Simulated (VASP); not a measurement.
```yaml
crystal:
  lattice:
    - [0.00000, 3.06297, 3.06297]
    - [3.06297, 0.00000, 3.06297]
    - [3.06297, 3.06297, 0.00000]
  atoms:
    - { symbol: Cd, position: [0.00000, 0.00000, 0.00000] }
    - { symbol: Se, position: [0.25000, 0.25000, 0.25000] }
```

Level of theory: r2SCAN meta-GGA, VASP's PBE PAW potentials (set 64) (plane waves; VASP). Settings: 480 eV cut-off, 10×10×10 Γ-centred mesh, Gaussian smearing of 0.050 eV, potentials Cd Se.

Each row applies one change to this cell, which was relaxed at other settings and keeps the small stress of the first row; at a fixed cut-off the stress holds a Pulay part, so it need not integrate to ΔE exactly. Stress is in GPa, positive when the cell is compressed; gaps are those on the k-mesh, and 0.00 means metallic.

```
change                             ΔE (meV/atom)    σxx    σyy    σzz  largest shear component, with its sign (GPa)  gap (eV)
---------------------------------  -------------  -----  -----  -----  --------------------------------------------  --------
none                                         0.0   0.41   0.41   0.41                                          0.00      1.04
uniaxial strain of +0.5 % along z           -0.3   0.18   0.18   0.09                                          0.00      1.02
uniaxial strain of -0.5 % along z            0.5   0.66   0.66   0.74                                          0.00      1.04
uniaxial strain of +1.0 % along z           -0.2  -0.05  -0.05  -0.23                                          0.00      1.00
uniaxial strain of -1.0 % along z            1.4   0.91   0.91   1.07                                          0.00      1.04
uniaxial strain of +1.5 % along z            0.1  -0.28  -0.28  -0.54                                          0.00      0.99
uniaxial strain of -1.5 % along z            2.5   1.17   1.17   1.40                                          0.00      1.04
uniaxial strain of +2.0 % along z            0.7  -0.49  -0.49  -0.86                                          0.00      0.97
uniaxial strain of -2.0 % along z            3.9   1.44   1.44   1.73                                          0.00      1.04
uniaxial strain of +2.5 % along z            1.6  -0.70  -0.70  -1.17                                          0.00      0.95
uniaxial strain of -2.5 % along z            5.7   1.72   1.72   2.07                                          0.00      1.04
uniaxial strain of +3.0 % along z            2.7  -0.90  -0.90  -1.47                                          0.00      0.94
uniaxial strain of -3.0 % along z            7.7   2.00   2.00   2.42                                          0.00      1.04
```

Failed runs are left out, and for metals the shear rows, which the mesh's noise covers.

The compound is CdSe in the zinc blende structure, whereas wurtzite is the usual form.
